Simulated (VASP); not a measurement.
Computed with PBEsol GGA, VASP's PBE PAW potentials (set 64) (plane waves; VASP).

Input for VASP

### POSCAR
```
SnO
1
    2.2649450853    -2.5599113075     0.0000000000
    2.2649450853     2.5599113075     0.0000000000
    0.0000000000     0.0000000000    11.9228359023
Sn O
4 4
Direct
  0.9441220813   0.0558779187   0.0021394277
  0.0558779187   0.9441220813   0.5021394277
  0.5731446172   0.4268553828   0.7685654610
  0.4268553828   0.5731446172   0.2685654610
  0.5343235048   0.4656764952   0.9486396744
  0.4656764952   0.5343235048   0.4486396744
 -0.0166728136   1.0166728136   0.8221954369
  1.0166728136  -0.0166728136   0.3221954369
```

### KPOINTS
```
Regular mesh
0
gamma
 7 7 2
```

**INCAR**
```
# general
SYSTEM  =SnO
PREC    =Accurate
ENCUT   =520
LREAL   =F
LASPH   =T

# electronic loop
EDIFF   =1E-7
NELM    =100
ALGO    =Normal
LMAXMIX =4

# smearing
ISMEAR  =0
SIGMA   =0.01

# functional
GGA     =PS

# ions
ISIF    =2

# output
LWAVE   =F
LCHARG  =F

# other
LCALCPOL=T
DIPOL   =0.123 0.137 0.151
```

POTCAR, in this order: Sn_d O (PBE.64 set). Program: vasp_std.

Output of the run:

**OSZICAR**
```
       N       E                     dE             d eps       ncg     rms          rms(c)
DAV:   1     0.104894762685E+04    0.10489E+04   -0.37617E+04  3400   0.259E+03
DAV:   2     0.159594076457E+03   -0.88935E+03   -0.85448E+03  3104   0.737E+02
DAV:   3    -0.375078229039E+02   -0.19710E+03   -0.18889E+03  3576   0.256E+02
DAV:   4    -0.533324457788E+02   -0.15825E+02   -0.15661E+02  3648   0.763E+01
DAV:   5    -0.538788685724E+02   -0.54642E+00   -0.54606E+00  3544   0.147E+01    0.151E+01
DAV:   6    -0.474977650554E+02    0.63811E+01   -0.32009E+01  4992   0.514E+01    0.682E+00
DAV:   7    -0.474633285855E+02    0.34436E-01   -0.44624E+00  3520   0.998E+00    0.378E+00
DAV:   8    -0.474223312352E+02    0.40997E-01   -0.11316E+00  4648   0.550E+00    0.135E+00
DAV:   9    -0.473786001380E+02    0.43731E-01   -0.19465E-01  4656   0.391E+00    0.381E-01
DAV:  10    -0.473820559591E+02   -0.34558E-02   -0.33922E-02  4296   0.155E+00    0.314E-01
DAV:  11    -0.473801829668E+02    0.18730E-02   -0.56559E-03  4416   0.657E-01    0.785E-02
DAV:  12    -0.473802702347E+02   -0.87268E-04   -0.21239E-03  3976   0.215E-01    0.589E-02
DAV:  13    -0.473802458669E+02    0.24368E-04   -0.17441E-04  3904   0.110E-01    0.301E-02
DAV:  14    -0.473802475634E+02   -0.16965E-05   -0.83976E-06  4136   0.234E-02    0.271E-02
DAV:  15    -0.473802396998E+02    0.78637E-05   -0.24141E-05  4208   0.333E-02    0.432E-03
DAV:  16    -0.473802400946E+02   -0.39484E-06   -0.23051E-06  3736   0.105E-02    0.303E-03
DAV:  17    -0.473802401716E+02   -0.76947E-07   -0.22032E-07  2744   0.299E-03
   1 F= -.47380240E+02 E0= -.47380240E+02  d E =-.834312E-43
```

OUTCAR:
```
------------------------ aborting loop because EDIFF is reached ----------------------------------------
  FORCE on cell =-STRESS in cart. coord.  units (eV):
  Direction    XX          YY          ZZ          XY          YZ          ZX
  --------------------------------------------------------------------------------------
  Total       -0.0116295     -0.0860403     -0.1485153      0.0000000      0.0000000      0.0000000
  in kB       -0.1347656     -0.9970582     -1.7210341      0.0000000      0.0000000      0.0000000
  external PRESSURE =      -0.9509526 kB  Pullay stress =       0.0000000 kB
  volume of cell :      138.26
      direct lattice vectors                 reciprocal lattice vectors
     2.264945085 -2.559911308  0.000000000     0.220755904 -0.195319267  0.000000000
     2.264945085  2.559911308  0.000000000     0.220755904  0.195319267  0.000000000
     0.000000000  0.000000000 11.922835902     0.000000000  0.000000000  0.083872663
 POSITION                                       TOTAL-FORCE (eV/Angst)
 -----------------------------------------------------------------------------------
      2.26495     -2.27383      0.02551         0.000000     -0.001135      0.004186
      2.26495      2.27383      5.98693         0.000000      0.001135      0.004186
      2.26495     -0.37449      9.16348         0.000000      0.005843     -0.004075
      2.26495      0.37449      3.20206         0.000000     -0.005843     -0.004075
      2.26495     -0.17573     11.31048         0.000000      0.003535     -0.025163
      2.26495      0.17573      5.34906         0.000000     -0.003535     -0.025163
      2.26495     -2.47455      9.80290         0.000000     -0.001310      0.025053
      2.26495      2.47455      3.84148         0.000000      0.001310      0.025053
 -----------------------------------------------------------------------------------
    total drift:                               -0.000000     -0.000000     -0.002063
  FREE ENERGIE OF THE ION-ELECTRON SYSTEM (eV)
  ---------------------------------------------------
  free  energy   TOTEN  =       -47.3802401716 eV

  energy  without entropy=      -47.3802401716  energy(sigma->0) =      -47.38024017

            Ionic dipole moment: p[ion]=(    43.48695    -2.86710   -14.90643 ) |e| Angst

 Total electronic dipole moment: p[elc]=(     0.00000    -0.00000    -9.91011 ) |e| Angst
```
(Selected blocks of OUTCAR.)

The structure comes from a computed database's SnO entry (Cmc2_1); how it stands against other phases isn't given here. It was relaxed first, which changed the volume by -9 %. The atoms were then moved part of the way towards a centrosymmetric arrangement, in the fixed relaxed cell, as one step of a polarization path. The energy, forces and dipole moments above belong to this intermediate structure, not to the relaxed one.
